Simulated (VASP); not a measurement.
Computed with PBE GGA, VASP's PBE PAW potentials (set 64) (plane waves; VASP).

VASP ran on this input.

KPOINTS:
```
k-points along high-symmetry lines
15
Line-mode
Reciprocal
  0.000000   0.000000   0.000000 ! GAMMA
 -0.500000  -0.500000   0.000000 ! X

 -0.500000  -0.500000   0.000000 ! X
 -0.375000  -0.375000   0.250000 ! U

 -0.375000  -0.000000   0.375000 ! K
  0.000000   0.000000   0.000000 ! GAMMA

  0.000000   0.000000   0.000000 ! GAMMA
 -0.000000  -0.000000   0.500000 ! L

 -0.000000  -0.000000   0.500000 ! L
 -0.500000  -0.250000   0.250000 ! W

 -0.500000  -0.250000   0.250000 ! W
 -0.500000  -0.500000   0.000000 ! X
```

POSCAR:
```
HgS
4.2430260
  0.0000000000   0.7071067392   0.7071067392
  0.7071067392   0.0000000000   0.7071067392
  0.7071067392   0.7071067392   0.0000000000
Hg S
1 1
Cartesian
  0.0000000000   0.0000000000   0.0000000000
  0.3535533696   0.3535533696   0.3535533696
```

INCAR:
```
ALGO = Normal
EDIFF = 1E-7
ENCUT = 520
GGA = PE
ICHARG = 11
ISMEAR = 0
LASPH = .TRUE.
LCHARG = .FALSE.
LMAXMIX = 6
LORBIT = 11
LREAL = .FALSE.
LWAVE = .FALSE.
NELM = 100
PREC = Accurate
SIGMA = 0.05
SYSTEM = HgS
```

POTCAR, in this order: Hg S (PBE.64 set). Program: vasp_std. Read from the step before: CHGCAR.

Output of the run:

OSZICAR:
```
       N       E                     dE             d eps       ncg     rms          rms(c)
DAV:   1     0.114924175670E+03    0.11492E+03   -0.88699E+03  2348   0.124E+03
DAV:   2     0.109792943010E+01   -0.11383E+03   -0.10808E+03  2680   0.288E+02
DAV:   3    -0.379366893580E+01   -0.48916E+01   -0.48472E+01  2765   0.601E+01
DAV:   4    -0.383393315199E+01   -0.40264E-01   -0.40050E-01  2670   0.554E+00
DAV:   5    -0.383451035868E+01   -0.57721E-03   -0.57719E-03  2800   0.659E-01
DAV:   6    -0.383452266164E+01   -0.12303E-04   -0.12303E-04  2765   0.904E-02
DAV:   7    -0.383452298463E+01   -0.32299E-06   -0.32290E-06  2810   0.138E-02
DAV:   8    -0.383452299366E+01   -0.90331E-08   -0.90290E-08  2310   0.223E-03
   1 F= -.38345230E+01 E0= -.38328852E+01  d E =-.327550E-02
```

OUTCAR:
```
 val. band max:        1.3908813519   @ k =   0.0000   0.0000   0.0000

 cond. band min:       1.5237202919   @ k =   0.0000   0.0000   0.0357



 k-point     1 :       0.0000    0.0000    0.0000
  band No.  band energies     occupation
      1     -11.3450      2.00000
      2      -5.2630      2.00000
      3      -5.2630      2.00000
      4      -5.2630      2.00000
      5      -4.4991      2.00000
      6      -4.4991      2.00000
      7       0.8459      2.00000
      8       1.3909      1.50401
      9       1.3909      1.50401
     10       1.3909      1.50401
     11       7.5203      0.00000
     12       7.5203      0.00000
     13       7.5203      0.00000

 k-point     2 :      -0.0357   -0.0357    0.0000
  band No.  band energies     occupation
      1     -11.3377      2.00000
      2      -5.2632      2.00000
      3      -5.2578      2.00000
      4      -5.2578      2.00000
      5      -4.5014      2.00000
      6      -4.4975      2.00000
      7       0.6627      2.00000
      8       1.3610      1.87280
      9       1.3610      1.87280
     10       1.5821      0.00000
     11       7.4286      0.00000
     12       7.5558      0.00000
     13       7.5558      0.00000

 k-point     3 :      -0.0714   -0.0714    0.0000
  band No.  band energies     occupation
      1     -11.3161      2.00000
      2      -5.2635      2.00000
      3      -5.2423      2.00000
      4      -5.2423      2.00000
      5      -4.5081      2.00000
      6      -4.4928      2.00000
      7       0.3454      2.00000
      8       1.2742      1.99993
      9       1.2742      1.99993
     10       1.9219      0.00000
     11       7.1905      0.00000
     12       7.6601      0.00000
     13       7.6601      0.00000

 k-point     4 :      -0.1071   -0.1071    0.0000
  band No.  band energies     occupation
      1     -11.2811      2.00000
      2      -5.2627      2.00000
      3      -5.2168      2.00000
      4      -5.2168      2.00000
...
```

The density is held fixed in this step, so its total energy and stress have no physical meaning. Unless said otherwise, spin-orbit coupling is left out, though it shifts the bands of the heavy elements here.

The compound is HgS in the zinc blende structure, metacinnabar; cinnabar is the stable form. It was relaxed first, which changed the volume by +8 %.
